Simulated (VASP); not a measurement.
Given:

```xyz
1
Lattice="-1.6289 1.6289 1.6289 1.6289 -1.6289 1.6289 1.6289 1.6289 -1.6289" Properties=species:S:1:pos:R:3 pbc="T T T"
Ta     0.0000     0.0000     0.0000
```

Calculation: PBEsol GGA, VASP's PBE PAW potentials (set 64) (plane waves; VASP). Settings: 500 eV cut-off, 16×16×16 Γ-centred mesh, first-order Methfessel-Paxton smearing of 0.10 eV, potentials Ta_pv.

The starting cell is already compressed: its computed pressure is 4.9 GPa. Energy and stress use the plane-wave basis of the starting cell.

Problem. The ions, cell shape and volume at an external pressure of 10.0 GPa are relaxed. Predict the relaxed structure.

Solution. 
```xyz
1
Lattice="-1.6171 1.6171 1.6171 1.6171 -1.6171 1.6171 1.6171 1.6171 -1.6171" Properties=species:S:1:pos:R:3 pbc="T T T"
Ta     0.0000     0.0000     0.0000
```
Space group Im-3m (229), at a tolerance of 0.03 Å.

Problem. How do energy and volume change from the first to the last step?

Solution. The energy (σ→0) changes by +17.0 meV/atom and the volume by -2.2 %, in 3 ionic steps.

The compound is Ta in the bcc structure. This run relaxes it under an external pressure of 10 GPa. Symmetry was kept, so distortions that lower it aren't found.
